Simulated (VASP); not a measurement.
# AlGaN2 (R-3m) in VASP: single point with HSE06

Aim: the single point of AlGaN2 with HSE06.

Program: VASP 6.6.1. These are calculated values, not measurements. Logs are shortened: lines on timing, memory, paths and dates and some standing lists are left out, and cuts for length are marked.

### Step 1. The cell of the first run

Symmetry: R-3m, No. 166, trigonal system. The conventional cell has a = 2.921 Å, b = 2.921 Å, c = 14.312 Å, α = 90.00°, β = 90.00°, γ = 120.00°. Al (site symmetry -3m) has 6 N at 2.04 Å within 2.7 Å. Ga (site symmetry -3m) has 6 N at 2.09 Å within 2.8 Å. N (site symmetry 3m) has 3 Al at 2.04 Å and 3 Ga at 2.09 Å within 2.7 Å.

### Step 2. Single point, HSE06

The input, POSCAR:

```
AlGaN2
1.0
    1.4602772576      0.8430914677      4.7706944247
   -1.4602772576      0.8430914677      4.7706944247
    0.0000000000     -1.6861829355      4.7706944247
Al Ga N
1 1 2
Direct
    1.0000000000      0.0000000000      0.0000000000
    0.5000000000      0.5000000000      0.5000000000
    0.2534012781      0.2534012781      0.2534012781
    0.7465987219      0.7465987219      0.7465987219
```

The input, INCAR.step1:

```
SYSTEM = AlGaN2
ALGO = Normal
EDIFF = 1E-5
ENCUT = 520
GGA = PE
ISIF = 2
ISMEAR = 0
LASPH = .TRUE.
LCHARG = .FALSE.
LREAL = .FALSE.
LWAVE = .TRUE.
NBANDS = 21
NELM = 60
PREC = Accurate
SIGMA = 0.01
```

The input, INCAR.step2:

```
SYSTEM = AlGaN2
ALGO = Normal
EDIFF = 1E-6
ENCUT = 520
GGA = PE
HFSCREEN = 0.2079
ISIF = 2
ISMEAR = 0
ISTART = 1
LASPH = .TRUE.
LCHARG = .FALSE.
LHFCALC = .TRUE.
LREAL = .FALSE.
LWAVE = .FALSE.
NBANDS = 21
NELM = 60
PREC = Accurate
PRECFOCK = Normal
SIGMA = 0.01
```

The input, KPOINTS:

```
k-points
0
G
  4 4 4
  0 0 0
```

Potentials or basis: VASP PAW PBE potentials, release 64 (Al, Ga_d, N).

Launch:

```bash
> cat potpaw_PBE.64/Al/POTCAR potpaw_PBE.64/Ga_d/POTCAR potpaw_PBE.64/N/POTCAR > POTCAR
> cp INCAR.step1 INCAR
> mpirun -np 1 vasp_std > vasp.out
> cp INCAR.step2 INCAR
> mpirun -np 1 vasp_std > vasp.out
```

OUTCAR:

```text
SYSTEM = AlGaN2
   EDIFF = 1E-6
   ENCUT = 520
   GGA = PE
   HFSCREEN = 0.2079
   ISIF = 2
   ISMEAR = 0
   ISTART = 1
   LASPH = .TRUE.
   LHFCALC = .TRUE.
   LREAL = .FALSE.
   NELM = 60
   PREC = Accurate
   PRECFOCK = Normal

 ion  position               nearest neighbor table
   1  0.000  0.000  0.000-   4 2.04   3 2.04   4 2.04   4 2.04   3 2.04   3 2.04   2 2.92   2 2.92
                             2 2.92   2 2.92   2 2.92   2 2.92
   2  0.500  0.500  0.500-   3 2.09   4 2.09   3 2.09   3 2.09   4 2.09   4 2.09   1 2.92   1 2.92
                             1 2.92   1 2.92   1 2.92   1 2.92
   3  0.253  0.253  0.253-   1 2.04   1 2.04   1 2.04   2 2.09   2 2.09   2 2.09
   4  0.747  0.747  0.747-   1 2.04   1 2.04   1 2.04   2 2.09   2 2.09   2 2.09

  LATTYP: Found a trigonal (rhomboedric) cell.
 ALAT       =     5.0599148398
 COS(alpha) =     0.8334233117

  Lattice vectors:

 A1 = (   1.4602772576,   0.8430914677,   4.7706944247)
 A2 = (  -1.4602772576,   0.8430914677,   4.7706944247)
 A3 = (   0.0000000000,  -1.6861829355,   4.7706944247)

Analysis of symmetry for initial positions (statically):
=====================================================================
 Subroutine PRICEL returns:
 Original cell was already a primitive cell.

 Routine SETGRP: Setting up the symmetry group for a
 trigonal (rhombohedral) supercell.

 Subroutine GETGRP returns: Found 12 space group operations
 (whereof 12 operations were pure point group operations)
 out of a pool of 12 trial point group operations.

The static configuration has the point symmetry D_3d.

Analysis of symmetry for dynamics (positions and initial velocities):
=====================================================================
 Subroutine PRICEL returns:
 Original cell was already a primitive cell.

 Routine SETGRP: Setting up the symmetry group for a
 trigonal (rhombohedral) supercell.

 Subroutine GETGRP returns: Found 12 space group operations
 (whereof 12 operations were pure point group operations)
 out of a pool of 12 trial point group operations.

The dynamic configuration has the point symmetry D_3d.

 Subroutine INISYM returns: Found 12 space group operations
 (whereof 12 operations are pure point group operations),
 and found     1 'primitive' translations

----------------------------------------------------------------------------------------

                                     Primitive cell

  volume of cell :      35.2406

  direct lattice vectors                    reciprocal lattice vectors
     1.460277258  0.843091468  4.770694425     0.342400731  0.197685154  0.069871030
    -1.460277258  0.843091468  4.770694425    -0.342400731  0.197685154  0.069871030
     0.000000000 -1.686182935  4.770694425     0.000000000 -0.395370308  0.069871030

  length of vectors
     5.059914840  5.059914840  5.059914840     0.401496751  0.401496751  0.401496751

  position of ions in fractional coordinates (direct lattice)
     0.000000000  0.000000000  0.000000000
     0.500000000  0.500000000  0.500000000
     0.253401278  0.253401278  0.253401278
     0.746598722  0.746598722  0.746598722

  ion indices of the primitive-cell ions
   primitive index   ion index
                 1           1
                 2           2
                 3           3
                 4           4

----------------------------------------------------------------------------------------

 KPOINTS: k-points

Automatic generation of k-mesh.
 Grid dimensions read from file:
 generate k-points for:    4    4    4

 Generating k-lattice:

  Cartesian coordinates                     Fractional coordinates (reciprocal lattice)
     0.085600183  0.049421289  0.017467758     0.250000000 -0.000000000 -0.000000000
    -0.085600183  0.049421289  0.017467758    -0.000000000  0.250000000 -0.000000000
     0.000000000 -0.098842577  0.017467758     0.000000000  0.000000000  0.250000000

  Length of vectors
     0.100374188  0.100374188  0.100374188

  Shift w.r.t. Gamma in fractional coordinates (k-lattice)
     0.000000000  0.000000000  0.000000000

 Subroutine IBZKPT returns following result:
 ===========================================

 Found     13 irreducible k-points:

 Following reciprocal coordinates:
            Coordinates               Weight
  0.000000  0.000000  0.000000      1.000000
  0.250000 -0.000000  0.000000      6.000000
  0.500000 -0.000000  0.000000      3.000000
  0.250000  0.250000  0.000000      6.000000
  0.500000  0.250000 -0.000000     12.000000
 -0.250000  0.250000  0.000000      6.000000
  0.500000  0.500000  0.000000      3.000000
  0.250000  0.250000  0.250000      2.000000
  0.500000  0.250000  0.250000      6.000000
 -0.250000  0.250000  0.250000      6.000000
  0.500000  0.500000  0.250000      6.000000
 -0.250000  0.500000  0.250000      6.000000
  0.500000  0.500000  0.500000      1.000000
   k-points           NKPTS =     13   k-points in BZ     NKDIM =     64   number of bands    NBANDS=     21
   number of dos      NEDOS =    301   number of ions     NIONS =      4
   total plane-waves  NPLWV =  64000
   dimension x,y,z NGX =    40 NGY =   40 NGZ =   40
   dimension x,y,z NGXF=    80 NGYF=   80 NGZF=   80
   ions per type =               1   1   2
   NGX,Y,Z   is equivalent  to a cutoff of  13.14, 13.14, 13.14 a.u.
   NGXF,Y,Z  is equivalent  to a cutoff of  26.28, 26.28, 26.28 a.u.
 SYSTEM =  AlGaN2
   PREC   = accura    normal or accurate (medium, high low for compatibility)
   ISTART =      1    job   : 0-new  1-cont  2-samecut
   ICHARG =      0    charge: 1-file 2-atom 10-const
   ISPIN  =      1    spin polarized calculation?
   LNONCOLLINEAR =      F non collinear calculations
   LSORBIT =      F    spin-orbit coupling
   LASPH  =      T    aspherical Exc in radial PAW
   ENCUT  =  520.0 eV  38.22 Ry    6.18 a.u.   9.41  9.41  9.41*2*pi/ulx,y,z
   NELM   =     60;   NELMIN=  2; NELMDL=  0     # of ELM steps
   EDIFF  = 0.1E-05   stopping-criterion for ELM
   LREAL  =      F    real-space projection
   EDIFFG = 0.1E-04   stopping-criterion for IOM
   NSW    =      0    number of steps for IOM
   IBRION =     -1    ionic relax: 0-MD 1-quasi-New 2-CG
   NFREE  =      0    steps in history (QN), initial steepest desc. (CG)
   ISIF   =      2    stress and relaxation
   ISYM   =      3    0-nonsym 1-usesym 2-fastsym
   POTIM  = 0.5000    time-step for ionic-motion
   TEBEG  =    0.0;   TEEND  =   0.0 temperature during run
   PSTRESS=    0.0 pullay stress
   NELECT =      26.0000    total number of electrons
   NUPDOWN=      -1.0000    fix difference up-down
   EMIN   =  10.00;   EMAX   =-10.00  energy-range for DOS
   EFERMI =   0.00;   METHOD = LEGACY
   ISMEAR =     0;   SIGMA  =   0.01  broadening in eV -4-tet -1-fermi 0-gaus
   EFERMI_NEDOS =   21; number of points for ismear=-14 and -15
   IALGO  =     38    algorithm
   IMIX   =      1    mixing-type and parameters
     AMIX     =   0.40;   BMIX     =  1.00
     AMIX_MAG =   1.60;   BMIX_MAG =  1.00
  volume/ion in A,a.u.               =       8.81        59.45
  Fermi-wavevector in a.u.,A,eV,Ry     =   1.479284  2.795442 29.773386  2.188282
  Thomas-Fermi vector in A             =   2.593461
   LORBIT       =      0    0 simple, 1 ext, 2 COOP (PROOUT), +10 PAW based schemes
   GGA     = PE    functional components
   LHFCALC =     T    Hartree Fock is set to
   PRECFOCK=normal    Normal, Fast or Accurate (Low or Medium for compatibility)
   ENCUT4O =  -1.0   cutoff for four orbital integrals eV
   NKREDX  =     1    reduce k-point grid by
   NKREDY  =     1    reduce k-point grid by
   NKREDZ  =     1    reduce k-point grid by
   AEXX    =    0.2500 exact exchange contribution
   HFSCREEN=    0.2079 screening length (either q_TF or 0.3 A-1)
   HFSCREENC=   0.2079 screening length for correlation (either q_TF or 0.3 A-1)
   ENCUTFOCK=  -1.0 apply spherical cutoff to Coloumb kernel
   IVDW    =     0    specifies the selected vdW correction
   LEPSILON=     F    determine dielectric tensor
   LRPA    =     F    only Hartree local field effects (RPA)
 non-spin polarized calculation
 Gauss-broadening in eV      SIGMA  =   0.01
  energy-cutoff  :      520.00
  volume of cell :       35.24
 maximum number of plane-waves:       966
 NGX is ok and might be reduce to    40
  NGX = 30; NGY = 30; NGZ = 30

 number of electron      26.0000005 magnetization

 Free energy of the ion-electron system (eV)
  ---------------------------------------------------
  ext. energy  EPLUGINS =         0.00000000
  ---------------------------------------------------
  free energy    TOTEN  =       -30.73874529 eV

  energy without entropy =      -30.73874529  energy(sigma->0) =      -30.73874529

 E-fermi :   8.0779     XC(G=0): -10.3905

 val. band max:        8.0124608070   @ k =   0.5000   0.5000   0.5000
 cond. band min:      11.8107727879   @ k =   0.5000   0.5000   0.0000
 fundamental gap:      3.7983119809
 Fermi energy:         8.0778695363

 k-point     1 :       0.0000    0.0000    0.0000
  band No.  band energies     occupation
      1     -10.9682      2.00000
      2      -8.1492      2.00000
      3      -8.1413      2.00000
      4      -8.1413      2.00000
      5      -7.9304      2.00000
      6      -7.9304      2.00000
[... 13 lines left out ...]
     20      22.9260      0.00000
     21      23.2829      0.00000

 k-point     2 :       0.2500   -0.0000    0.0000
  band No.  band energies     occupation
      1      -9.8533      2.00000
      2      -8.6798      2.00000
      3      -8.1028      2.00000
      4      -8.0631      2.00000
      5      -7.9899      2.00000
      6      -7.9061      2.00000
[... 13 lines left out ...]
     20      21.7045      0.00000
     21      23.4084      0.00000

 k-point     3 :       0.5000   -0.0000    0.0000
  band No.  band energies     occupation
      1      -9.2945      2.00000
      2      -8.1689      2.00000
      3      -8.0674      2.00000
      4      -7.9287      2.00000
      5      -7.7931      2.00000
      6      -7.1396      2.00000
[... 13 lines left out ...]
     20      22.0016      0.00000
     21      23.8340      0.00000
[... 193 lines left out ...]
 k-point    12 :      -0.2500    0.5000    0.2500
  band No.  band energies     occupation
      1      -9.0848      2.00000
      2      -8.5319      2.00000
      3      -8.0701      2.00000
      4      -7.9615      2.00000
      5      -7.8948      2.00000
      6      -6.6243      2.00000
[... 13 lines left out ...]
     20      22.9152      0.00000
     21      23.1610      0.00000

 k-point    13 :       0.5000    0.5000    0.5000
  band No.  band energies     occupation
      1      -9.7099      2.00000
      2      -9.6587      2.00000
      3      -8.1400      2.00000
      4      -8.1400      2.00000
      5      -8.0894      2.00000
      6      -7.9297      2.00000
[... 13 lines left out ...]
     20      22.3791      0.00000
     21      22.3791      0.00000

------------------------ aborting loop because EDIFF is reached ----------------------------------------

  FORCE on cell =-STRESS in cart. coord.  units (eV):
  Direction    XX          YY          ZZ          XY          YZ          ZX
  --------------------------------------------------------------------------------------
  -------------------------------------------------------------------------------------
  Total       -0.1885440     -0.1885440     -0.3069555      0.0000000      0.0000000      0.0000000
  in kB       -8.5719678     -8.5719678    -13.9554292      0.0000000      0.0000000      0.0000000
  external PRESSURE =     -10.3664549 kB  Pullay stress =       0.0000000 kB

 VOLUME and BASIS-vectors are now :
 -----------------------------------------------------------------------------
  energy-cutoff  :      520.00
  volume of cell :       35.24
      direct lattice vectors                 reciprocal lattice vectors
     1.460277258  0.843091468  4.770694425     0.342400731  0.197685154  0.069871030
    -1.460277258  0.843091468  4.770694425    -0.342400731  0.197685154  0.069871030
     0.000000000 -1.686182935  4.770694425     0.000000000 -0.395370308  0.069871030

 POSITION                                       TOTAL-FORCE (eV/Angst)
 -----------------------------------------------------------------------------------
      0.00000      0.00000      0.00000        -0.000000      0.000000     -0.000000
      0.00000     -0.00000      7.15604         0.000000      0.000000      0.000000
      0.00000     -0.00000      3.62670         0.000000     -0.000000      0.044613
      0.00000     -0.00000     10.68538         0.000000      0.000000     -0.044613
 -----------------------------------------------------------------------------------
    total drift:                               -0.000000      0.000000     -0.000001

  FREE ENERGIE OF THE ION-ELECTRON SYSTEM (eV)
  ---------------------------------------------------
  free  energy   TOTEN  =       -30.7387452895 eV

  energy  without entropy=      -30.7387452895  energy(sigma->0) =      -30.73874529
```

Run time: 31 min. Hardware: 1 thread of Intel Xeon 6975P-C (Granite Rapids), shared host; peak memory 0.36 GiB.

What came out:

```yaml
Free_energy: -30.7387 eV
Pressure: -1.0 GPa
Largest_force: 0.045 eV/Å
Band_gap_on_the_k_mesh: 3.80 eV (least direct gap 4.27 eV)
```

Forces on the atoms (eV/Å):
```
Al   0.000  0.000  0.000
Ga   0.000  0.000  0.000
N    0.000  0.000  0.045
N    0.000  0.000 -0.045
```

Stress tensor (GPa, compression positive):
```
-0.86  0.00  0.00
 0.00 -0.86  0.00
 0.00  0.00 -1.40
```

Caveat: the k points lie up to 0.63 Å⁻¹ apart; the PAW data sets were made with another functional, which shifts forces and pressure a little.
